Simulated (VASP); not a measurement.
# Si (P1) in VASP: single point with PBE

Aim: the single point of Si with PBE.

Program: VASP 6.6.1. These are calculated values, not measurements. Logs are shortened: lines on timing, memory, paths and dates and some standing lists are left out, and cuts for length are marked.

**1. The cell of the first run**

The typed cell holds 16 atoms: a = 10.940 Å, b = 5.470 Å, c = 5.470 Å, α = 90.00°, β = 90.00°, γ = 90.00°.

**2. Single point, PBE**

Contents of INCAR:

```
SYSTEM = Si
PREC = Accurate
ENCUT = 520
EDIFF = 1E-6
ISMEAR = -1
SIGMA = 0.1
LREAL = Auto
LASPH = .True.
NELM = 100
ALGO = Normal
ISIF = 2
LWAVE = .False.
LCHARG = .True.
GGA = PE
LELF = .True.
LVHAR = .True.
NBANDS = 46
```

Contents of KPOINTS:

```
Automatic mesh
0
Gamma
  2 2 2
  0 0 0
```

Contents of POSCAR:

```
Si
1.0
   10.9400000000      0.0000000000      0.0000000000
    0.0000000000      5.4700000000      0.0000000000
    0.0000000000      0.0000000000      5.4700000000
Si
16
Direct
    0.0082815356      0.0251919561      0.0134369287
    0.1309232176      0.2729067642      0.2611151737
   -0.0150000000      0.5106398537      0.4747897623
    0.1058135283      0.7483912249      0.7489396709
    0.2467093236     -0.0436563071      0.5040585009
    0.3644515539      0.2227787934      0.7449177331
    0.2601828154      0.5062888483     -0.0076782450
    0.3988665448      0.7710420475      0.2642595978
    0.5091590494      0.0119744059     -0.0050822669
    0.6330438757      0.2466361974      0.2469652651
    0.5058043876      0.5084460695      0.4918647166
    0.6197349177      0.7299085923      0.7396160878
    0.7489031079     -0.0134917733      0.5127422303
    0.8679707495      0.2510420475      0.7634734918
    0.7467641682      0.4909323583      0.0056124314
    0.8684003656      0.7609872029      0.2409872029
```

Potentials or basis: VASP PAW PBE potentials, release 64 (Si).

Command:

```
> cat potpaw_PBE.64/Si/POTCAR > POTCAR
> mpirun -np 1 vasp_std > vasp.out
```

OUTCAR:

```text
SYSTEM = Si
   PREC = Accurate
   ENCUT = 520
   EDIFF = 1E-6
   ISMEAR = -1
   LREAL = Auto
   LASPH = .True.
   NELM = 100
   ISIF = 2
   GGA = PE

 ion  position               nearest neighbor table
   1  0.008  0.025  0.013-   2 2.34   4 2.35  14 2.40  16 2.45
   2  0.131  0.273  0.261-   1 2.34   3 2.37   7 2.41   5 2.52
   3  0.985  0.511  0.475-  16 2.27   2 2.37   4 2.38  14 2.48
   4  0.106  0.748  0.749-   5 2.34   1 2.35   3 2.38   7 2.53
   5  0.247  0.956  0.504-   4 2.34   8 2.35   6 2.35   2 2.52
   6  0.364  0.223  0.745-   5 2.35   7 2.35   9 2.39  11 2.60
[... 8 lines left out ...]
  15  0.747  0.491  0.006-  10 2.25  14 2.29  16 2.37  12 2.40
  16  0.868  0.761  0.241-   3 2.27  13 2.33  15 2.37   1 2.45

  LATTYP: Found a simple tetragonal cell.
 ALAT       =     5.4700000000
 C/A-ratio  =     2.0000000000

  Lattice vectors:

 A1 = (   0.0000000000,   5.4700000000,   0.0000000000)
 A2 = (   0.0000000000,   0.0000000000,   5.4700000000)
 A3 = (  10.9400000000,   0.0000000000,   0.0000000000)

Analysis of symmetry for initial positions (statically):
=====================================================================
 Subroutine PRICEL returns:
 Original cell was already a primitive cell.

 Routine SETGRP: Setting up the symmetry group for a
 simple tetragonal supercell.

 Subroutine GETGRP returns: Found  1 space group operations
 (whereof  1 operations were pure point group operations)
 out of a pool of 16 trial point group operations.

The static configuration has the point symmetry C_1 .

Analysis of symmetry for dynamics (positions and initial velocities):
=====================================================================
 Subroutine PRICEL returns:
 Original cell was already a primitive cell.

 Routine SETGRP: Setting up the symmetry group for a
 simple tetragonal supercell.

 Subroutine GETGRP returns: Found  1 space group operations
 (whereof  1 operations were pure point group operations)
 out of a pool of 16 trial point group operations.

The dynamic configuration has the point symmetry C_1 .

 Subroutine INISYM returns: Found  1 space group operations
 (whereof  1 operations are pure point group operations),
 and found     1 'primitive' translations

----------------------------------------------------------------------------------------

                                     Primitive cell

  volume of cell :     327.3346

  direct lattice vectors                    reciprocal lattice vectors
    10.940000000  0.000000000  0.000000000     0.091407678  0.000000000  0.000000000
     0.000000000  5.470000000  0.000000000     0.000000000  0.182815356  0.000000000
     0.000000000  0.000000000  5.470000000     0.000000000  0.000000000  0.182815356

  length of vectors
    10.940000000  5.470000000  5.470000000     0.091407678  0.182815356  0.182815356

  position of ions in fractional coordinates (direct lattice)
     0.008281536  0.025191956  0.013436929
     0.130923218  0.272906764  0.261115174
     0.985000000  0.510639854  0.474789762
     0.105813528  0.748391225  0.748939671
     0.246709324  0.956343693  0.504058501
     0.364451554  0.222778793  0.744917733
[... 8 lines left out ...]
     0.746764168  0.490932358  0.005612431
     0.868400366  0.760987203  0.240987203

  ion indices of the primitive-cell ions
   primitive index   ion index
                 1           1
                 2           2
                 3           3
                 4           4
                 5           5
                 6           6
[... 8 lines left out ...]
                15          15
                16          16

----------------------------------------------------------------------------------------

 KPOINTS: Automatic mesh

Automatic generation of k-mesh.
 Grid dimensions read from file:
 generate k-points for:    2    2    2

 Generating k-lattice:

  Cartesian coordinates                     Fractional coordinates (reciprocal lattice)
     0.045703839  0.000000000  0.000000000     0.500000000  0.000000000  0.000000000
     0.000000000  0.091407678  0.000000000     0.000000000  0.500000000  0.000000000
     0.000000000  0.000000000  0.091407678     0.000000000  0.000000000  0.500000000

  Length of vectors
     0.045703839  0.091407678  0.091407678

  Shift w.r.t. Gamma in fractional coordinates (k-lattice)
     0.000000000  0.000000000  0.000000000

 Subroutine IBZKPT returns following result:
 ===========================================

 Found      8 irreducible k-points:

 Following reciprocal coordinates:
            Coordinates               Weight
  0.000000  0.000000  0.000000      1.000000
  0.500000  0.000000  0.000000      1.000000
  0.000000  0.500000  0.000000      1.000000
  0.000000  0.000000  0.500000      1.000000
  0.500000  0.500000  0.000000      1.000000
  0.500000  0.000000  0.500000      1.000000
  0.000000  0.500000  0.500000      1.000000
  0.500000  0.500000  0.500000      1.000000
   k-points           NKPTS =      8   k-points in BZ     NKDIM =      8   number of bands    NBANDS=     46
   number of dos      NEDOS =    301   number of ions     NIONS =     16
   total plane-waves  NPLWV = 148176
   dimension x,y,z NGX =    84 NGY =   42 NGZ =   42
   dimension x,y,z NGXF=   168 NGYF=   84 NGZF=   84
   ions per type =              16
   NGX,Y,Z   is equivalent  to a cutoff of  12.76, 12.76, 12.76 a.u.
   NGXF,Y,Z  is equivalent  to a cutoff of  25.53, 25.53, 25.53 a.u.
 SYSTEM =  Si
   PREC   = accura    normal or accurate (medium, high low for compatibility)
   ISTART =      0    job   : 0-new  1-cont  2-samecut
   ICHARG =      2    charge: 1-file 2-atom 10-const
   ISPIN  =      1    spin polarized calculation?
   LNONCOLLINEAR =      F non collinear calculations
   LSORBIT =      F    spin-orbit coupling
   LASPH  =      T    aspherical Exc in radial PAW
   ENCUT  =  520.0 eV  38.22 Ry    6.18 a.u.  20.34 10.17 10.17*2*pi/ulx,y,z
   NELM   =    100;   NELMIN=  2; NELMDL= -5     # of ELM steps
   EDIFF  = 0.1E-05   stopping-criterion for ELM
   LREAL  =      T    real-space projection
   EDIFFG = 0.1E-04   stopping-criterion for IOM
   NSW    =      0    number of steps for IOM
   IBRION =     -1    ionic relax: 0-MD 1-quasi-New 2-CG
   NFREE  =      0    steps in history (QN), initial steepest desc. (CG)
   ISIF   =      2    stress and relaxation
   ISYM   =      2    0-nonsym 1-usesym 2-fastsym
   POTIM  = 0.5000    time-step for ionic-motion
   TEBEG  =    0.0;   TEEND  =   0.0 temperature during run
   PSTRESS=    0.0 pullay stress
   NELECT =      64.0000    total number of electrons
   NUPDOWN=      -1.0000    fix difference up-down
   EMIN   =  10.00;   EMAX   =-10.00  energy-range for DOS
   EFERMI =   0.00;   METHOD = LEGACY
   ISMEAR =    -1;   SIGMA  =   0.10  broadening in eV -4-tet -1-fermi 0-gaus
   EFERMI_NEDOS =   21; number of points for ismear=-14 and -15
   IALGO  =     38    algorithm
   IMIX   =      4    mixing-type and parameters
     AMIX     =   0.40;   BMIX     =  1.00
     AMIX_MAG =   1.60;   BMIX_MAG =  1.00
  volume/ion in A,a.u.               =      20.46       138.06
  Fermi-wavevector in a.u.,A,eV,Ry     =   0.950176  1.795573 12.283814  0.902835
  Thomas-Fermi vector in A             =   2.078528
   LORBIT       =      0    0 simple, 1 ext, 2 COOP (PROOUT), +10 PAW based schemes
   GGA     = PE    functional components
   LHFCALC =     F    Hartree Fock is set to
   AEXX    =    0.0000 exact exchange contribution
   IVDW    =     0    specifies the selected vdW correction
   LEPSILON=     F    determine dielectric tensor
   LRPA    =     F    only Hartree local field effects (RPA)
 non-spin polarized calculation
  energy-cutoff  :      520.00
  volume of cell :      327.33
 maximum number of plane-waves:      8856
 NGX is ok and might be reduce to    84
   NGX = 41   NGY = 21   NGZ = 21

 number of electron      63.9999999 magnetization

 Free energy of the ion-electron system (eV)
  ---------------------------------------------------
  ext. energy  EPLUGINS =         0.00000000
  ---------------------------------------------------
  free energy    TOTEN  =       -84.76553816 eV

  energy without entropy =      -84.71179457  energy(sigma->0) =      -84.73866637

 E-fermi :   5.8700     XC(G=0):  -9.3316

 val. band max:        5.7583281474   @ k =   0.0000   0.0000   0.0000
 cond. band min:       6.0874244444   @ k =   0.0000   0.0000   0.0000
 fundamental gap:      0.3290962970
 Fermi energy:         5.8700484829

 k-point     1 :       0.0000    0.0000    0.0000
  band No.  band energies     occupation
      1      -6.2604      2.00000
      2      -5.2015      2.00000
      3      -5.0765      2.00000
      4      -2.6317      2.00000
      5      -2.3420      2.00000
      6      -2.2981      2.00000
[... 36 lines left out ...]
     43       8.2970      0.00000
     44       8.5363      0.00000

 k-point     2 :       0.5000    0.0000    0.0000
  band No.  band energies     occupation
      1      -6.1184      2.00000
      2      -5.8000      2.00000
      3      -3.9074      2.00000
      4      -3.8336      2.00000
      5      -2.5548      2.00000
      6      -2.3134      2.00000
[... 36 lines left out ...]
     43       7.6831      0.00000
     44       7.8353      0.00000

 k-point     3 :       0.0000    0.5000    0.0000
  band No.  band energies     occupation
      1      -5.2932      2.00000
      2      -5.1333      2.00000
      3      -4.4069      2.00000
      4      -4.1919      2.00000
      5      -4.1303      2.00000
      6      -4.0091      2.00000
[... 224 lines left out ...]
     43       8.7719      0.00000
     44       8.8933      0.00000

 k-point     8 :       0.5000    0.5000    0.5000
  band No.  band energies     occupation
      1      -4.4466      2.00000
      2      -4.3848      2.00000
      3      -4.2336      2.00000
      4      -4.1397      2.00000
      5      -4.0138      2.00000
      6      -3.9618      2.00000
[... 36 lines left out ...]
     43       9.0513      0.00000
     44       9.1302      0.00000
 [bands above 44 left out]

------------------------ aborting loop because EDIFF is reached ----------------------------------------

  FORCE on cell =-STRESS in cart. coord.  units (eV):
  Direction    XX          YY          ZZ          XY          YZ          ZX
  --------------------------------------------------------------------------------------
  -------------------------------------------------------------------------------------
  Total       -0.6081883      2.0567689      2.2845460     -0.0757265      1.1266208      0.3335790
  in kB       -2.9768479     10.0670935     11.1819752     -0.3706523      5.5143762      1.6327411
  external PRESSURE =       6.0907403 kB  Pullay stress =       0.0000000 kB

 VOLUME and BASIS-vectors are now :
 -----------------------------------------------------------------------------
  energy-cutoff  :      520.00
  volume of cell :      327.33
      direct lattice vectors                 reciprocal lattice vectors
    10.940000000  0.000000000  0.000000000     0.091407678  0.000000000  0.000000000
     0.000000000  5.470000000  0.000000000     0.000000000  0.182815356  0.000000000
     0.000000000  0.000000000  5.470000000     0.000000000  0.000000000  0.182815356

 POSITION                                       TOTAL-FORCE (eV/Angst)
 -----------------------------------------------------------------------------------
      0.09060      0.13780      0.07350        -0.852339     -0.304792     -0.308363
      1.43230      1.49280      1.42830         0.662536     -0.604976      0.114977
     10.77590      2.79320      2.59710         0.461828     -0.922127      1.524240
      1.15760      4.09370      4.09670         0.959267     -0.646548      0.354120
      2.69900      5.23120      2.75720        -0.318530      1.480659     -0.372006
      3.98710      1.21860      4.07470         0.924894      0.915994     -0.216434
[... 8 lines left out ...]
      8.16960      2.68540      0.03070         0.214813      1.199142     -0.549589
      9.50030      4.16260      1.31820         0.184697      0.559543     -0.682888
 -----------------------------------------------------------------------------------
    total drift:                               -0.004479      0.000513      0.001870

  FREE ENERGIE OF THE ION-ELECTRON SYSTEM (eV)
  ---------------------------------------------------
  free  energy   TOTEN  =       -84.7655381639 eV

  energy  without entropy=      -84.7117945747  energy(sigma->0) =      -84.73866637
```

Run time: 1.8 min. Hardware: 1 thread of Intel Xeon 6975P-C (Granite Rapids), shared host; peak memory 0.39 GiB.

What came out:

| Item | Value |
| --- | --- |
| Free energy | -84.7655 eV |
| Pressure | 0.6 GPa |
| Largest force | 2.799 eV/Å |
| Band gap on the k mesh | 0.33 eV, direct |

Forces in eV/Å, atoms in the order of the input:
```
Si  -0.852 -0.305 -0.308
Si   0.663 -0.605  0.115
Si   0.462 -0.922  1.524
Si   0.959 -0.647  0.354
Si  -0.319  1.481 -0.372
Si   0.925  0.916 -0.216
Si  -0.507  0.525  0.433
Si  -1.872 -0.399 -1.446
Si  -0.255 -0.203 -0.542
Si  -0.492 -0.134  1.085
Si  -0.864 -2.662  0.057
Si   0.905  0.946  1.622
Si  -0.080  0.428 -0.113
Si   0.927 -0.177 -0.960
Si   0.215  1.199 -0.550
Si   0.185  0.560 -0.683
```

Stress tensor (GPa, compression positive):
```
-0.30 -0.04  0.16
-0.04  1.01  0.55
 0.16  0.55  1.12
```

Caveat: the k points lie up to 0.57 Å⁻¹ apart; forces of over 1 eV/Å act on the atoms, so gaps and moduli don't describe the material at rest. A k mesh can miss the band edges.
